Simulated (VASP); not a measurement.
# YbSi (Pm-3m) in VASP: notebook, part 2 of 3

VASP 6.6.1.

## 3. Single point, PBE

This run uses another cell than the first one, of 21.36 Å³/atom.

INCAR reads:

```
PREC = Accurate ; ENCUT = 600
EDIFF = 1E-6 ; ISMEAR = 1
SIGMA = 0.15 ; LREAL = False
LASPH = True ; NELM = 200
ALGO = Normal ; ISIF = 2
LWAVE = False ; LCHARG = False
GGA = PE ; NBANDS = 21
GGA_COMPAT = False ; LMAXMIX = 6
```

KPOINTS reads:

```
regular mesh
0
Gamma
  10 10 10
```

POSCAR reads:

```
YbSi
1.0
    3.4958790962      0.0000000000      0.0000000000
    0.0000000000      3.4958790962      0.0000000000
    0.0000000000      0.0000000000      3.4958790962
Yb Si
1 1
Direct
    0.0000000000      0.0000000000      0.0000000000
    0.5000000000      0.5000000000      0.5000000000
```

Potentials or basis: VASP PAW PBE potentials, release 64 (Yb, Si).

Launch:

```
> cat potpaw_PBE.64/Yb/POTCAR potpaw_PBE.64/Si/POTCAR > POTCAR
> mpirun -np 1 vasp_std > vasp.out
```

OUTCAR:

```text
PREC = Accurate
   ENCUT = 600
   EDIFF = 1E-6
   ISMEAR = 1
   LREAL = False
   LASPH = True
   NELM = 200
   ISIF = 2
   GGA = PE

 ion  position               nearest neighbor table
   1  0.000  0.000  0.000-   2 3.03   2 3.03   2 3.03   2 3.03   2 3.03   2 3.03   2 3.03   2 3.03

   2  0.500  0.500  0.500-   1 3.03   1 3.03   1 3.03   1 3.03   1 3.03   1 3.03   1 3.03   1 3.03

  LATTYP: Found a simple cubic cell.
 ALAT       =     3.4958790962

  Lattice vectors:

 A1 = (   3.4958790962,   0.0000000000,   0.0000000000)
 A2 = (   0.0000000000,   3.4958790962,   0.0000000000)
 A3 = (   0.0000000000,   0.0000000000,   3.4958790962)

Analysis of symmetry for initial positions (statically):
=====================================================================
 Subroutine PRICEL returns:
 Original cell was already a primitive cell.

 Routine SETGRP: Setting up the symmetry group for a
 simple cubic supercell.

 Subroutine GETGRP returns: Found 48 space group operations
 (whereof 48 operations were pure point group operations)
 out of a pool of 48 trial point group operations.

The static configuration has the point symmetry O_h .

Analysis of symmetry for dynamics (positions and initial velocities):
=====================================================================
 Subroutine PRICEL returns:
 Original cell was already a primitive cell.

 Routine SETGRP: Setting up the symmetry group for a
 simple cubic supercell.

 Subroutine GETGRP returns: Found 48 space group operations
 (whereof 48 operations were pure point group operations)
 out of a pool of 48 trial point group operations.

The dynamic configuration has the point symmetry O_h .

 Subroutine INISYM returns: Found 48 space group operations
 (whereof 48 operations are pure point group operations),
 and found     1 'primitive' translations

----------------------------------------------------------------------------------------

                                     Primitive cell
[... 108 lines left out ...]
   IALGO  =     38    algorithm
   IMIX   =      4    mixing-type and parameters
     AMIX     =   0.40;   BMIX     =  1.00
     AMIX_MAG =   1.60;   BMIX_MAG =  1.00
  volume/ion in A,a.u.               =      21.36       144.16
  Fermi-wavevector in a.u.,A,eV,Ry     =   1.422016  2.687220 27.512736  2.022129
  Thomas-Fermi vector in A             =   2.542764
   LORBIT       =      0    0 simple, 1 ext, 2 COOP (PROOUT), +10 PAW based schemes
   GGA     = PE    functional components
   LHFCALC =     F    Hartree Fock is set to
   AEXX    =    0.0000 exact exchange contribution
   IVDW    =     0    specifies the selected vdW correction
   LEPSILON=     F    determine dielectric tensor
   LRPA    =     F    only Hartree local field effects (RPA)
 non-spin polarized calculation
 Methfessel and Paxton  Order N= 1 SIGMA  =   0.15
  energy-cutoff  :      600.00
  volume of cell :       42.72
 maximum number of plane-waves:      1472
 NGX is ok and might be reduce to    28
   NGX = 13   NGY = 13   NGZ = 13

 number of electron      28.0000006 magnetization

 Free energy of the ion-electron system (eV)
  ---------------------------------------------------
  ext. energy  EPLUGINS =         0.00000000
  ---------------------------------------------------
  free energy    TOTEN  =        -9.76355252 eV

  energy without entropy =       -9.76078377  energy(sigma->0) =       -9.76262961

 E-fermi :   4.6640     XC(G=0): -10.8326

 val. band max:        4.6599382513   @ k =   0.3000   0.2000   0.2000
 cond. band min:       4.6691498047   @ k =   0.3000   0.3000   0.2000
 fundamental gap:      0.0092115535
 Fermi energy:         4.6639878476

 k-point     1 :       0.0000    0.0000    0.0000
  band No.  band energies     occupation
      1     -46.8094      2.00000
      2     -18.9856      2.00000
      3     -18.9856      2.00000
      4     -18.9856      2.00000
      5      -5.0827      2.00000
      6       4.0653      2.00000
[... 565 lines left out ...]
     20      11.6381      0.00000
     21      12.5689      0.00000

 [... further k-points ...]

------------------------ aborting loop because EDIFF is reached ----------------------------------------

  FORCE on cell =-STRESS in cart. coord.  units (eV):
  Direction    XX          YY          ZZ          XY          YZ          ZX
  --------------------------------------------------------------------------------------
  -------------------------------------------------------------------------------------
  Total       -0.0065922     -0.0065922     -0.0065922      0.0000000      0.0000000      0.0000000
  in kB       -0.2472126     -0.2472126     -0.2472126      0.0000000      0.0000000      0.0000000
  external PRESSURE =      -0.2472126 kB  Pullay stress =       0.0000000 kB

 VOLUME and BASIS-vectors are now :
 -----------------------------------------------------------------------------
  energy-cutoff  :      600.00
  volume of cell :       42.72
      direct lattice vectors                 reciprocal lattice vectors
     3.495879096  0.000000000  0.000000000     0.286051083  0.000000000  0.000000000
     0.000000000  3.495879096  0.000000000     0.000000000  0.286051083  0.000000000
     0.000000000  0.000000000  3.495879096     0.000000000  0.000000000  0.286051083

 POSITION                                       TOTAL-FORCE (eV/Angst)
 -----------------------------------------------------------------------------------
      0.00000      0.00000      0.00000         0.000000      0.000000      0.000000
      1.74794      1.74794      1.74794         0.000000      0.000000      0.000000
 -----------------------------------------------------------------------------------
    total drift:                               -0.000000     -0.000000     -0.000000

  FREE ENERGIE OF THE ION-ELECTRON SYSTEM (eV)
  ---------------------------------------------------
  free  energy   TOTEN  =        -9.7635525234 eV

  energy  without entropy=       -9.7607837738  energy(sigma->0) =       -9.76262961
```

stdout:

```text
POSCAR found type information on POSCAR YbSi
 POSCAR found :  2 types and       2 ions
 scaLAPACK will be used
 LDA part: xc-table for (Slater+PW92), standard interpolation
 POSCAR, INCAR and KPOINTS ok, starting setup
 FFT: planning ... GRIDC
 FFT: planning ... GRID_SOFT
 FFT: planning ... GRID
 WAVECAR not read
 entering main loop
```

Run time: 3.8 min. Hardware: 1 thread of Intel Xeon 8481C, shared host; peak memory 0.22 GiB.

What came out:

| Quantity | Value |
| --- | --- |
| Free energy | -9.7636 eV |
| Pressure | 0.0 GPa |
| Band gap on the k mesh | zero (bands 14 and 15 overlap by 1.29 eV) |

Caveat: spin-orbit coupling is left out, which moves the levels of the heavy elements.

## 4. Single point, PBE (20.93 Å³/atom)

This run uses another cell than the first one, of 20.93 Å³/atom.

INCAR reads:

```
  ALGO = Normal
  EDIFF = 1E-6
  ENCUT = 600
  GGA = PE
  GGA_COMPAT = F
  ISIF = 2
  ISMEAR = 0
  LASPH = T
  LCHARG = F
  LMAXMIX = 6
  LREAL = F
  LWAVE = F
  NBANDS = 21
  NELM = 200
  PREC = Accurate
  SIGMA = 0.05
```

KPOINTS reads:

```
k-points
0
Gamma
  10 10 10
```

POSCAR reads:

```
YbSi
1.0
    3.4724161134      0.0000000000      0.0000000000
    0.0000000000      3.4724161134      0.0000000000
    0.0000000000      0.0000000000      3.4724161134
Yb Si
1 1
Direct
    0.0000000000      0.0000000000      0.0000000000
    0.5000000000      0.5000000000      0.5000000000
```

Launch:

```
> cat potpaw_PBE.64/Yb/POTCAR potpaw_PBE.64/Si/POTCAR > POTCAR
> mpirun -np 1 vasp_std > vasp.out
```

Wall time 78 s (1 thread of Intel Xeon 8481C, shared host); peak memory 0.22 GiB.

Results (log left out):

| Item | Value |
| --- | --- |
| Free energy | -9.7606 eV |
| Pressure | 1.5 GPa |
| Band gap on the k mesh | zero (bands 14 and 15 overlap by 1.26 eV) |

Levels at points of the mesh, in eV from the Fermi level:
```
           k point  band 10  band 11  band 12  band 13  band 14  band 15  band 16  band 17  band 18  band 19
(0.00, 0.00, 0.00)    -0.53    -0.53    -0.50    -0.01    -0.01     2.00     2.00     2.00     5.72     5.72
(0.50, 0.00, 0.00)    -0.52    -0.52    -0.42    -0.42     0.53     0.53     1.51     5.53     6.54     7.41
(0.50, 0.50, 0.00)    -0.52    -0.48    -0.45    -0.41    -0.40    -0.40     3.22     3.22     3.47     5.27
(0.50, 0.50, 0.50)    -0.50    -0.50    -0.46    -0.46    -0.46    -0.35     4.12     4.12     4.12     8.45
```

Caveat: spin-orbit coupling is left out, which moves the levels of the heavy elements. Spin polarisation is off, so any magnetic state and its effect on volume and gap are missing.

[end of part 2 of 3]

The gap in the log of VASP goes by the Fermi energy; the results here count the filled bands.